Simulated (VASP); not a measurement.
# CS: screened Coulomb integrals of an active space by constrained RPA

CS, molecule in box, 2 atoms in the cell. PBE, constrained RPA for the effective Coulomb interaction; PAW potentials C_GW, S_GW (PBE set).

| Bond length | Target states | Screened Coulomb integral, mean over all pairs of target states (eV) | Bare Coulomb integral, mean over all pairs (eV) | Time (s) |
|---|---|---|---|---|
| 1.381 Å, 0.90 times that of the relaxed molecule | HOMO to LUMO+1 | 8.14 | 11.46 | 47 |
| 1.535 Å, 1.00 times that of the relaxed molecule | HOMO to LUMO+1 | 8.05 | 11.55 | 53 |
| 1.765 Å, 1.15 times that of the relaxed molecule | HOMO to LUMO+1 | 7.82 | 11.45 | 67 |
| 1.995 Å, 1.30 times that of the relaxed molecule | HOMO-1 to LUMO+1 | 7.56 | 10.48 | 72 |
| 2.302 Å, 1.50 times that of the relaxed molecule | HOMO-1 to LUMO+1 | 7.17 | 10.13 | 71 |
| 2.763 Å, 1.80 times that of the relaxed molecule | HOMO-1 to LUMO+1 | 6.75 | 9.67 | 92 |
| 3.377 Å, 2.20 times that of the relaxed molecule | HOMO-1 to LUMO+1 | 6.40 | 9.19 | 101 |

Limits: states of equal energy are mixed arbitrarily, so only means over all pairs are fixed, not single integrals; the molecule sits in a small periodic box, and no larger one was tried.

## Input of the first row

INCAR.step1:
```
SYSTEM = CS
ENCUT = 420
PREC = Accurate
ISMEAR = -1
SIGMA = 0.02
LASPH = .TRUE.
EDIFF = 1E-7
GGA = PE
ALGO = Normal
NELM = 150
LWAVE = .TRUE.
LCHARG = .FALSE.
```

INCAR.step2, as INCAR.step1 but for:
```
- ALGO = Normal
- NELM = 150
+ ALGO = Exact
+ NELM = 1
+ NBANDS = 125
+ LOPTICS = .TRUE.
```

INCAR.step3:
```
SYSTEM = CS
ENCUT = 420
PREC = Accurate
ISMEAR = -1
SIGMA = 0.02
LASPH = .TRUE.
GGA = PE
ALGO = CRPA
NBANDS = 128
ENCUTGW = 90
PRECFOCK = Fast
LOCALIZED_BASIS = BLOCH
LWAVE = .FALSE.
LCHARG = .FALSE.
NCRPA_BANDS = 5 6 7
NTARGET_STATES = 5 6 7
```

KPOINTS:
```
k-points
0
Gamma
  1 1 1
```

POSCAR:
```
CS
1.0
    5.5000000000      0.0000000000      0.0000000000
    0.0000000000      5.5000000000      0.0000000000
    0.0000000000      0.0000000000      6.8800000000
C S
1 1
Direct
    0.5000000000      0.5000000000      0.3996041500
    0.5000000000      0.5000000000      0.6003958500
```

Commands (each step's output is kept before the next begins):
```
cat potpaw_PBE.64/C_GW/POTCAR potpaw_PBE.64/S_GW/POTCAR > POTCAR
cp INCAR.step1 INCAR
mpirun -np 4 vasp_std > vasp.out
cp INCAR.step2 INCAR
mpirun -np 4 vasp_std > vasp.out
cp INCAR.step3 INCAR
mpirun -np 4 vasp_std > vasp.out
```

VASP 6.6.1 took 47 s on 4 cores (Intel Xeon Platinum 8488C (Sapphire Rapids)), a shared host.
